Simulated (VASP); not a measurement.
OSZICAR of a VASP run on CsCl (CsCl type):

File OSZICAR:
```
       N       E                     dE             d eps       ncg     rms          rms(c)
DAV:   1     0.846821554029E+02    0.84682E+02   -0.73700E+03   480   0.117E+03
DAV:   2    -0.167603737044E+01   -0.86358E+02   -0.81295E+02   736   0.197E+02
DAV:   3    -0.620377091156E+01   -0.45277E+01   -0.45110E+01   608   0.484E+01
DAV:   4    -0.623829055391E+01   -0.34520E-01   -0.34502E-01   556   0.519E+00
DAV:   5    -0.623875227827E+01   -0.46172E-03   -0.46166E-03   616   0.572E-01    0.390E+00
DAV:   6    -0.596120408085E+01    0.27755E+00   -0.48068E-01   532   0.520E+00    0.224E+00
DAV:   7    -0.592881134190E+01    0.32393E-01   -0.17697E-01   608   0.292E+00    0.112E+00
DAV:   8    -0.592778103184E+01    0.10303E-02   -0.14750E-02   580   0.949E-01    0.893E-02
DAV:   9    -0.592750599081E+01    0.27504E-03   -0.75711E-04   560   0.217E-01    0.561E-02
DAV:  10    -0.592752095557E+01   -0.14965E-04   -0.16361E-04   612   0.970E-02    0.250E-02
DAV:  11    -0.592752146120E+01   -0.50563E-06   -0.29299E-05   568   0.406E-02    0.739E-03
DAV:  12    -0.592752050063E+01    0.96057E-06   -0.37081E-06   544   0.164E-02
   1 F= -.21047100E+00 E0= -.21047100E+00  d E =-.210471E+00
```

### Question
Which electronic solver shows in the log?

### Answer
It is blocked Davidson (ALGO = Normal, or the opening steps of other solvers). The INCAR had ALGO = Normal.

### Question
Can the final energy be trusted as converged?

### Answer
Self-consistency was reached. It stopped with EDIFF = 1E-6, NELM = 100, NSW = 40 and EDIFFG = -0.02 after 1 ionic step (PBEsol GGA, plane waves, VASP's PBE PAW potentials (set 64)).

The compound is CsCl in the CsCl type structure. It was relaxed under an external pressure of 20 GPa, which this run applies too. F and E0 in the last line of the log therefore include the pV term: -0.2105 eV is an enthalpy, while the energy itself is -5.9275 eV.
